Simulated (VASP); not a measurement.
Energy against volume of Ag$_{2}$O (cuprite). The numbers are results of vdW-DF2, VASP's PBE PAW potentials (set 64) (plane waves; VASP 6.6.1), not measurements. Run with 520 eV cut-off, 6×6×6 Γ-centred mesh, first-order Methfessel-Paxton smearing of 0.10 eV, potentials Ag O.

| V (Å³/atom) | E (eV/atom) |
|---|---|
| 19.509 | -0.96654 |
| 20.113 | -0.97028 |
| 20.716 | -0.96717 |
| 21.320 | -0.95833 |

Q: Fit these four points and predict the energy of the run at 18.906 Å³/atom.

A: A cubic in V^(−2/3), the third-order Birch-Murnaghan form, passes through the four points with V0 = 20.12 Å³/atom and B0 = 60 GPa, and gives -0.9546 eV/atom there. The run gave -0.9545 eV/atom, +0.1 meV/atom from the fit; all five points give B0 = 60 GPa.

The compound is Ag2O in the cuprite structure. It was relaxed first, which changed the volume by +14 %.
